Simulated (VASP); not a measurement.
Input:

```xyz
6
Lattice="3.7341 0.0000 0.0000 0.0000 3.7341 0.0000 0.0000 0.0000 6.1625" Properties=species:S:1:pos:R:3 pbc="T T T"
Bi     3.7341     1.8671     4.8648
Bi     1.8671     0.0000     1.2978
O      3.7341     3.7341     0.0000
O      1.8671     1.8671     0.0000
F      1.8671     0.0000     4.0047
F      0.0000     1.8671     2.1578
```

Calculation: PBEsol GGA with spin-orbit coupling, VASP's PBE PAW potentials (set 64) (plane waves; VASP). Run with 520 eV cut-off, 6×6×4 Γ-centred mesh, Gaussian smearing of 0.050 eV, potentials Bi_d O F.

Q: Which forces act on the atoms, in eV/Å?

A: 
```
atom     Fx     Fy      Fz
----  -----  -----  ------
Bi1   0.000  0.000  -0.119
Bi2   0.000  0.000   0.119
O3    0.000  0.000   0.000
O4    0.000  0.000   0.000
F5    0.000  0.000   0.025
F6    0.000  0.000  -0.025
```

Q: Give the stress tensor in GPa (positive for a compressed cell).

A: 
```
0.27  0.00  0.00
0.00  0.27  0.00
0.00  0.00  0.45
```
The pressure is its mean diagonal, 0.33 GPa.

The structure comes from a computed database's BiOF entry (P4/nmm); how it stands against other phases isn't given here. It was relaxed first.
